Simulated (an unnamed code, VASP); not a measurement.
# Ni35Sn (Ni wire along [110], 4 atoms a period) in two plane-wave programs, part 2 of 2

One calculation is typed for both programs; each brings its own data sets. How far apart do they land? Of the first pair: The structure shown is the start of the unnamed-code relaxation below; VASP solves that cell, so the two are compared at the walk's first step.

VASP 6.6.1 and the unnamed code.

So far: The starting structure; the unnamed code: relaxation, PBE.

## 3. VASP: single point, PBE, start cell, pair 1

Level of this step: PBE, spin-polarised from a ferromagnetic start; plane waves and PAW (Ni, Sn_d) (VASP).

The same cell, functional, mesh and smearing now go to VASP, with its own data sets.

Lines of VASP's logs that name or quote its potential files are left out.

INCAR reads:

```
SYSTEM = Ni35Sn
PREC = Accurate
ENCUT = 520
EDIFF = 1E-06
NELM = 200
ISMEAR = -1
SIGMA = 0.1
LREAL = Auto
ALGO = Normal
GGA = PE
NBANDS = 212
ISPIN = 2
MAGMOM = 0.79 0.79 0.85 0.85 0.8 0.8 0.86 0.85 0.8 0.8 0.84 0.84 0.78 0.78 0.61 0.77 0.66 0.66 0.74 0.66 0.66 0.61 0.77 0.78 0.78 0.84 0.84 0.8 0.8 0.86 0.85 0.8 0.8 0.85 0.85 -0.02
LASPH = .TRUE.
LMAXMIX = 4
LORBIT = 11
LWAVE = .FALSE.
LCHARG = .FALSE.
ISIF = 2
GGA_COMPAT = .FALSE.
KPAR = 2
```

POSCAR reads:

```
Ni35Sn
1.0
   10.3200000000      0.0000000000      0.0000000000
    0.0000000000      9.2890000000      0.0000000000
    0.0000000000      0.0000000000     21.3622705378
Ni Sn
35 1
Direct
    0.3323065891      0.5000000000      0.9999999874
    0.6676934109      0.5000000000      0.9999999874
    0.5000000000      0.3756639035      0.0555555412
    0.5000000000      0.6243360965      0.0555555412
    0.3323065891      0.5000000000      0.1111111057
    0.6676934109      0.5000000000      0.1111111057
    0.5000000000      0.3756639035      0.1666666469
    0.5000000000      0.6243360965      0.1666666469
    0.3323065891      0.5000000000      0.2222222114
    0.6676934109      0.5000000000      0.2222222114
    0.5000000000      0.3756639035      0.2777777760
    0.5000000000      0.6243360965      0.2777777760
    0.3323065891      0.5000000000      0.3333333171
    0.6676934109      0.5000000000      0.3333333171
    0.5000000000      0.3756639035      0.3888888817
    0.5000000000      0.6243360965      0.3888888817
    0.3323065891      0.5000000000      0.4444444229
    0.6676934109      0.5000000000      0.4444444229
    0.5000000000      0.6243360965      0.4999999874
    0.3323065891      0.5000000000      0.5555555520
    0.6676934109      0.5000000000      0.5555555520
    0.5000000000      0.3756639035      0.6111110931
    0.5000000000      0.6243360965      0.6111110931
    0.3323065891      0.5000000000      0.6666666577
    0.6676934109      0.5000000000      0.6666666577
    0.5000000000      0.3756639035      0.7222221988
    0.5000000000      0.6243360965      0.7222221988
    0.3323065891      0.5000000000      0.7777777634
    0.6676934109      0.5000000000      0.7777777634
    0.5000000000      0.3756639035      0.8333333280
    0.5000000000      0.6243360965      0.8333333280
    0.3323065891      0.5000000000      0.8888888691
    0.6676934109      0.5000000000      0.8888888691
    0.5000000000      0.3756639035      0.9444444336
    0.5000000000      0.6243360965      0.9444444336
    0.5000000000      0.3756639035      0.4999999874
```

KPOINTS reads:

```
Automatic mesh
0
Gamma
1 1 2
0 0 0
```

The projector-augmented-wave data sets are Ni and Sn_d (PBE family, release 64).

Run with:

```
$ mpirun -np 4 vasp_std
```

Numbers of over 12 decimals in the logs are rounded to 6 here.

What it wrote:

```text
[banner, memory and clock lines left out]
running    4 mpi-ranks, on    1 nodes
[...]
LDA part: xc-table for (Slater+PW92), standard interpolation
 POSCAR, INCAR and KPOINTS ok, starting setup
[...]
entering main loop
       N       E                     dE             d eps       ncg     rms          rms(c)
DAV:   1     0.237465394009E+04    0.23747E+04   -0.14702E+05  1760   0.156E+03
DAV:   2     0.249886506285E+01   -0.23722E+04   -0.23090E+04  1696   0.365E+02
DAV:   3    -0.164440929374E+03   -0.16694E+03   -0.15468E+03  1752   0.128E+02
DAV:   4    -0.173745435320E+03   -0.93045E+01   -0.89013E+01  2304   0.283E+01
[...]
DAV:  55    -0.150397620249E+03   -0.35228E-05   -0.31283E-07   976   0.115E-03    0.800E-04
DAV:  56    -0.150397621634E+03   -0.13859E-05   -0.14414E-07   936   0.111E-03    0.674E-04
DAV:  57    -0.150397622179E+03   -0.54472E-06   -0.83596E-08   948   0.788E-04
   1 F= -.15039762E+03 E0= -.14930839E+03  d E =-.217846E+01  mag=    25.9869
```

OUTCAR, selected parts (step 3):

```text
  Total        7.2658924     11.6508970     12.7122513      0.0000000      0.0000000      0.0000000
  in kB        5.6846466      9.1153610      9.9457373      0.0000000      0.0000000      0.0000000
  external PRESSURE =       8.2485816 kB  Pullay stress =       0.0000000 kB

 POSITION                                       TOTAL-FORCE (eV/Angst)
 -----------------------------------------------------------------------------------
      3.42940      4.64450     21.36227         0.021690      0.002009      0.000000
      6.89060      4.64450     21.36227        -0.021690      0.002009      0.000000
      5.16000      3.48954      1.18679         0.000000     -0.084814      0.014688
      5.16000      5.79946      1.18679         0.000000      0.085413      0.007837
      3.42940      4.64450      2.37359         0.018351     -0.001369      0.010136
      6.89060      4.64450      2.37359        -0.018351     -0.001369      0.010136
      5.16000      3.48954      3.56038         0.000000     -0.092421      0.009693
      5.16000      5.79946      3.56038         0.000000      0.095687     -0.006508
      3.42940      4.64450      4.74717         0.008132      0.000591     -0.009083
      6.89060      4.64450      4.74717        -0.008132      0.000591     -0.009083
      5.16000      3.48954      5.93396         0.000000     -0.055148     -0.048555
      5.16000      5.79946      5.93396         0.000000      0.069160     -0.007701
      3.42940      4.64450      7.12076         0.044054     -0.008816     -0.053907
      6.89060      4.64450      7.12076        -0.044054     -0.008816     -0.053907
[...]
-----------------------------------------------------------------------------------
    total drift:                                0.000000      0.015446     -0.000136

  FREE ENERGIE OF THE ION-ELECTRON SYSTEM (eV)
  ---------------------------------------------------
  free  energy   TOTEN  =      -150.3976221792 eV

  energy  without entropy=     -148.2191658263  energy(sigma->0) =     -149.30839400

 magnetization (x)
# of ion       s       p       d       tot
------------------------------------------
    1       -0.000  -0.014   0.784   0.770
    2       -0.000  -0.014   0.784   0.770
    3       -0.002  -0.018   0.833   0.813
    4       -0.002  -0.018   0.835   0.815
    5        0.001  -0.013   0.788   0.776
    6        0.001  -0.013   0.788   0.776
    7        0.001  -0.018   0.842   0.826
    8        0.001  -0.017   0.836   0.820
    9       -0.001  -0.012   0.781   0.768
   10       -0.001  -0.012   0.781   0.768
   11       -0.001  -0.017   0.823   0.806
   12       -0.001  -0.017   0.822   0.804
   13        0.003  -0.012   0.760   0.751
[...]
--------------------------------------------------
tot         -0.025  -0.555  26.371  25.791

[... 3 further parts left out ...]
[key lines of the parts left out:]
E-fermi :  -1.6577
```

The magnetic state follows from one typed start and may not be the lowest.

## 4. Side by side

Known differences besides the potentials themselves: VASP starts from the moments at which the unnamed code ended; the data sets hold 644 valence electrons in the unnamed code (on its default PAW (the set named soft_2) files) and 364 in VASP; the cutoff is 350 eV in the unnamed code and 520 eV in VASP (PREC = Accurate, projectors in real space); the unnamed code's log warns that its cutoff lies below the recommended one. Total energies have different zeros and are not compared.

Forces on 9 of the 36 atoms, those with the largest forces and the largest differences (eV/Å; atoms numbered as in POSCAR):

```
atom        unnamed x, y, z           VASP x, y, z
 Ni4    0.000, 0.103, 0.007    0.000, 0.085, 0.008
Ni15  0.000, -0.289, -1.325  0.000, -0.279, -1.339
Ni17  -1.041, 0.679, -0.530  -1.048, 0.678, -0.539
Ni19    0.000, 2.400, 0.000    0.000, 2.422, 0.000
Ni20   -1.041, 0.679, 0.530   -1.048, 0.678, 0.539
Ni21    1.041, 0.679, 0.530    1.048, 0.678, 0.539
Ni22   0.000, -0.289, 1.325   0.000, -0.279, 1.339
Ni35   0.000, 0.103, -0.007   0.000, 0.085, -0.008
Sn36   0.000, -5.015, 0.000   0.000, -5.014, 0.000
```

The forces differ by 7.0 meV/Å r.m.s., which is 1.1 % of the r.m.s. force of 0.627 eV/Å (both taken over all components). Moments aren't recorded for both runs of this pair, so they may hold unlike magnetic states.

## 5. The unnamed code: relaxation, PBE

This run makes the geometry at which the two programs are then compared.

The structure compared here is the end of the unnamed-code relaxation.

This is the run of step 2 again, met here at its other cell.

## 6. VASP: single point, PBE, relaxed atoms in a fixed cell, pair 2

The same cell, functional, mesh and smearing now go to VASP, with its own data sets.

INCAR is that of step 3.

POSCAR reads:

```
Ni35Sn
1.0
   10.3200000000      0.0000000000      0.0000000000
    0.0000000000      9.2890000000      0.0000000000
    0.0000000000      0.0000000000     21.3622705378
Ni Sn
35 1
Direct
    0.3323065560      0.5000000000      0.0000000000
    0.6676934440      0.5000000000      0.0000000000
    0.5000000000      0.3756639490      0.0555555560
    0.5000000000      0.6243360510      0.0555555560
    0.3323065560      0.5000000000      0.1111111110
    0.6676934440      0.5000000000      0.1111111110
    0.5000000000      0.3756639490      0.1666666670
    0.5000000000      0.6243360510      0.1666666670
    0.3323065560      0.5000000000      0.2222222220
    0.6676934440      0.5000000000      0.2222222220
    0.5000000000      0.3756639490      0.2777777780
    0.5000000000      0.6243360510      0.2777777780
    0.3329888228      0.4996449238      0.3334128220
    0.6670111772      0.4996449238      0.3334128220
    0.5000000000      0.3701524768      0.3866378159
    0.5000000000      0.6246252323      0.3883995757
    0.3365114209      0.4928014416      0.4450167262
    0.6634885791      0.4928014416      0.4450167262
    0.5000000000      0.6149876420      0.5000617998
    0.3364014241      0.4929422012      0.5550973067
    0.6635985759      0.4929422012      0.5550973067
    0.5000000000      0.3705982197      0.6135195029
    0.5000000000      0.6246374510      0.6117296786
    0.3323065560      0.5000000000      0.6666666670
    0.6676934440      0.5000000000      0.6666666670
    0.5000000000      0.3756639490      0.7222222220
    0.5000000000      0.6243360510      0.7222222220
    0.3323065560      0.5000000000      0.7777777780
    0.6676934440      0.5000000000      0.7777777780
    0.5000000000      0.3756639490      0.8333333330
    0.5000000000      0.6243360510      0.8333333330
    0.3323065560      0.5000000000      0.8888888890
    0.6676934440      0.5000000000      0.8888888890
    0.5000000000      0.3756639490      0.9444444440
    0.5000000000      0.6243360510      0.9444444440
    0.5000000000      0.3047477218      0.5000973123
```

KPOINTS is that of step 3.

Run with:

```
$ mpirun -np 4 vasp_std
```

What it wrote:

```text
[... set-up lines as in an earlier step ...]
 entering main loop
       N       E                     dE             d eps       ncg     rms          rms(c)
DAV:   1     0.236126433324E+04    0.23613E+04   -0.14680E+05  1760   0.156E+03
DAV:   2    -0.114344341557E+01   -0.23624E+04   -0.22997E+04  1696   0.365E+02
DAV:   3    -0.165079069708E+03   -0.16394E+03   -0.15133E+03  1760   0.127E+02
DAV:   4    -0.174424748662E+03   -0.93457E+01   -0.89129E+01  2352   0.282E+01
[...]
DAV:  67    -0.151571865533E+03   -0.41097E-05   -0.35905E-07   960   0.229E-03    0.128E-03
DAV:  68    -0.151571867372E+03   -0.18397E-05   -0.20733E-07   952   0.205E-03    0.134E-03
DAV:  69    -0.151571868131E+03   -0.75893E-06   -0.13196E-07   940   0.167E-03
   1 F= -.15157187E+03 E0= -.15046626E+03  d E =-.221122E+01  mag=    26.3872
```

Hardware: 4 MPI ranks of AMD EPYC 9R45 (Zen 5), shared host.

Parts of OUTCAR (step 6):

```text
  Total        0.0980596      1.9127632      4.2043328      0.0000000      0.0069771      0.0000000
  in kB        0.0767193      1.4964965      3.2893614      0.0000000      0.0054587      0.0000000
  external PRESSURE =       1.6208591 kB  Pullay stress =       0.0000000 kB

 POSITION                                       TOTAL-FORCE (eV/Angst)
 -----------------------------------------------------------------------------------
      3.42940      4.64450      0.00000         0.021598      0.005183      0.000035
      6.89060      4.64450      0.00000        -0.021598      0.005183      0.000035
      5.16000      3.48954      1.18679         0.000000     -0.083654      0.006188
      5.16000      5.79946      1.18679         0.000000      0.084957      0.002089
      3.42940      4.64450      2.37359         0.017302     -0.001454      0.006373
      6.89060      4.64450      2.37359        -0.017302     -0.001454      0.006373
      5.16000      3.48954      3.56038         0.000000     -0.090226      0.020111
      5.16000      5.79946      3.56038         0.000000      0.096560     -0.006800
      3.42940      4.64450      4.74717         0.007558      0.000555     -0.011622
      6.89060      4.64450      4.74717        -0.007558      0.000555     -0.011622
      5.16000      3.48954      5.93396         0.000000     -0.100689     -0.227402
      5.16000      5.79946      5.93396         0.000000      0.107430     -0.025697
      3.43644      4.64120      7.12245         0.004896     -0.001721     -0.004278
      6.88356      4.64120      7.12245        -0.004896     -0.001721     -0.004278
[...]
-----------------------------------------------------------------------------------
    total drift:                               -0.000000      0.010339     -0.004249

  FREE ENERGIE OF THE ION-ELECTRON SYSTEM (eV)
  ---------------------------------------------------
  free  energy   TOTEN  =      -151.5718681312 eV

  energy  without entropy=     -149.3606479098  energy(sigma->0) =     -150.46625802

 magnetization (x)
# of ion       s       p       d       tot
------------------------------------------
    1       -0.000  -0.013   0.782   0.768
    2       -0.000  -0.013   0.782   0.768
    3       -0.003  -0.018   0.833   0.813
    4       -0.002  -0.018   0.835   0.815
    5        0.001  -0.014   0.784   0.771
    6        0.001  -0.014   0.784   0.771
    7       -0.000  -0.018   0.839   0.821
    8       -0.001  -0.017   0.834   0.816
    9       -0.000  -0.012   0.782   0.769
   10       -0.000  -0.012   0.782   0.769
   11        0.000  -0.016   0.826   0.810
   12        0.001  -0.016   0.823   0.807
   13        0.002  -0.012   0.762   0.751
[...]
--------------------------------------------------
tot         -0.033  -0.592  26.892  26.267

[... 2 parts as in an earlier step ...]

[... 1 further part left out ...]
[key lines of the parts left out:]
E-fermi :  -1.6527
```

## 7. Side by side

What differs besides the data sets and the points named for the pairs above, as far as they apply: the data sets hold 644 valence electrons in the unnamed code (on its default PAW (the set named soft_2) files) and 364 in VASP; site moments are counted in spheres of each program's own size. Total energies have different zeros and are not compared.

Both answers:

```
           quantity  unnamed  VASP  difference
  total moment (μB)   26.72  26.39       +0.34
 moment on Ni7 (μB)    0.86   0.82       +0.04
moment on Ni30 (μB)    0.86   0.82       +0.04
moment on Ni31 (μB)    0.85   0.82       +0.04
 moment on Ni8 (μB)    0.85   0.82       +0.04
 moment on Ni4 (μB)    0.85   0.81       +0.04
moment on Ni35 (μB)    0.85   0.81       +0.04
 moment on Ni3 (μB)    0.85   0.81       +0.04
moment on Ni34 (μB)    0.85   0.81       +0.04
```

Forces on 10 of the 36 atoms, those with the largest forces and the largest differences (eV/Å; atoms numbered as in POSCAR):

```
atom        unnamed x, y, z           VASP x, y, z
 Ni4    0.000, 0.102, 0.001    0.000, 0.085, 0.002
 Ni8   0.000, 0.113, -0.009   0.000, 0.097, -0.007
Ni11  0.000, -0.117, -0.229  0.000, -0.101, -0.227
Ni12   0.000, 0.124, -0.022   0.000, 0.107, -0.026
Ni26   0.000, -0.094, 0.228   0.000, -0.078, 0.226
Ni27    0.000, 0.113, 0.025    0.000, 0.096, 0.028
Ni30  0.000, -0.107, -0.019  0.000, -0.091, -0.020
Ni31    0.000, 0.113, 0.009    0.000, 0.097, 0.007
Ni35    0.000, 0.102, 0.000   0.000, 0.085, -0.002
Sn36    0.000, 0.004, 0.001   0.000, 0.053, -0.003
```

The forces differ by 8.1 meV/Å r.m.s., which is 18.1 % of the r.m.s. force of 0.045 eV/Å (both taken over all components).

## 8. Outcome

```json
{
 "r.m.s. force difference (single point, PBE, start cell, pair 1)": "1.1 % of the r.m.s. force",
 "r.m.s. force difference (single point, PBE, relaxed atoms in a fixed cell, pair 2)": "8.1 meV/Å"
}
```

What this shows: The r.m.s. force difference is 8.1 meV/Å (single point, PBE, relaxed atoms in a fixed cell, pair 2), within the 12 meV/Å picked in this series as the mark of a large difference. The data sets hold unlike numbers of valence electrons (644 in the unnamed code and 364 in VASP), so part of the differences may come from the potentials. Such differences can come from data sets, numerical settings and the points named under the comparisons, not from the functional's error against experiment.

[Lines on the potential files, build, host, timing and source positions are cut from VASP's logs without a mark.]

[Logs are printed without paths, hosts, clocks, repeated set-up lines and the standing remarks that a program may print on its own settings, such as how far it seeks lower states.]

[Hosts, paths, dates, database ids (printed as entryN), source tags and the programs' standing remarks are cut or masked in the printed files.]

[VASP runs that did not converge can be left out without a line of their own.]
